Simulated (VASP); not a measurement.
OSZICAR of a VASP run on La36O53:

File OSZICAR:
```
       N       E                     dE             d eps       ncg     rms          rms(c)
DAV:   1    -0.732847529221E+03   -0.73285E+03   -0.37870E-04  2247   0.228E-02    0.906E-03
RMM:   2    -0.732847532113E+03   -0.28922E-05   -0.34784E-05  1800   0.183E-02    0.515E-03
RMM:   3    -0.732847534208E+03   -0.20956E-05   -0.20105E-05  2216   0.788E-03    0.318E-03
RMM:   4    -0.732847534782E+03   -0.57373E-06   -0.59496E-06  1639   0.601E-03
   1 F= -.73284753E+03 E0= -.73284676E+03  d E =-.154335E-02  mag=     1.0000
```

Problem. Which electronic solver shows in the log?

Solution. It is blocked Davidson (ALGO = Normal, or the opening steps of other solvers) and then RMM-DIIS (ALGO = Fast or VeryFast). The INCAR had ALGO = Fast.

Problem. How was spin treated?

Solution. Collinear spin (ISPIN = 2): the summary line carries one mag value, 1.00 μB in the cell.

Problem. Can the final energy be trusted as converged?

Solution. The electronic loop converged: the last energy change is below EDIFF. The settings were EDIFF = 1E-6, NELM = 100 (PBE GGA, plane waves, VASP's PBE PAW potentials (set 64)). This is a single point at fixed geometry, with forces of up to 0.22 eV/Å left, so the energy is not that of a fully relaxed structure. The cell is charged, with a uniform compensating background.  The supercell is sampled at Γ alone, which is coarse: total energies, pressure and levels can be off, energies of defects by several tenths of an eV. The run has a spin-polarised start.

The cell is a supercell of hexagonal La2O3 (P-3m1) with one oxygen vacancy, charge -1. The total moment is imposed (NUPDOWN), so this need not be the lowest spin state.
